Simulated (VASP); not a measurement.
A run of VASP 6.6.1 is set up as follows.

INCAR

```
PREC     = Accurate       # precision mode
ENCUT    = 520            # plane-wave cutoff, eV
EDIFF    = 1E-7           # SCF threshold, eV
ISMEAR   = 0              # smearing method
SIGMA    = 0.1            # smearing width, eV
LREAL    = F              # projectors in reciprocal space
LASPH    = T              # aspherical terms in the spheres
NELM     = 100            # most SCF steps
ALGO     = Fast           # electronic algorithm
ISIF     = 2              # what is computed and relaxed
LWAVE    = F              # write WAVECAR
LCHARG   = F              # write CHGCAR
LDIPOL   = T            
IDIPOL   = 3            
DIPOL    = 0.5 0.5 0.500
GGA      = PE             # functional
IVDW     = 12             # dispersion correction
IBRION   = 2              # ionic algorithm
NSW      = 60             # ionic steps
EDIFFG   = -0.01          # ionic threshold
```

The input KPOINTS:

```
regular mesh
0
Gamma
  15 15 1
```

The input POSCAR:

```
NbTe2
1.0
    3.4504340003      0.0000000000      0.0000000000
   -1.7252170002      2.9881634983      0.0000000000
    0.0000000000      0.0000000000     32.0000000000
Nb Te
1 2
Direct
    0.0000000000      0.0000000000      0.5000000000
    0.3333333333      0.6666666667      0.5586399653
    0.6666666667      0.3333333333      0.4413600347
```

Potentials or basis: VASP PAW PBE potentials, release 64 (Nb_sv, Te).

Run with:

```bash
$ cat potpaw_PBE.64/Nb_sv/POTCAR potpaw_PBE.64/Te/POTCAR > POTCAR
$ mpirun -np 1 vasp_std > vasp.out
```

**Question.** Predict the dispersion energy per atom.

**Answer.** -0.424 eV.

**Question.** What does it give for the band gap on the k mesh?

**Answer.** None (metal or under the smearing width).

Forces on the atoms (eV/Å):
```
Nb   0.000  0.000  0.000
Te   0.000  0.000 -0.009
Te   0.000  0.000  0.009
```

The run has no spin-orbit coupling, so splittings on Te are missing.

Run time: the PBE+D3(BJ) relaxation behind this (3 atoms in its input) took 9.7 min on one MPI rank of Intel Xeon Platinum 8488C (Sapphire Rapids). The host was shared with other jobs, which can slow a run.
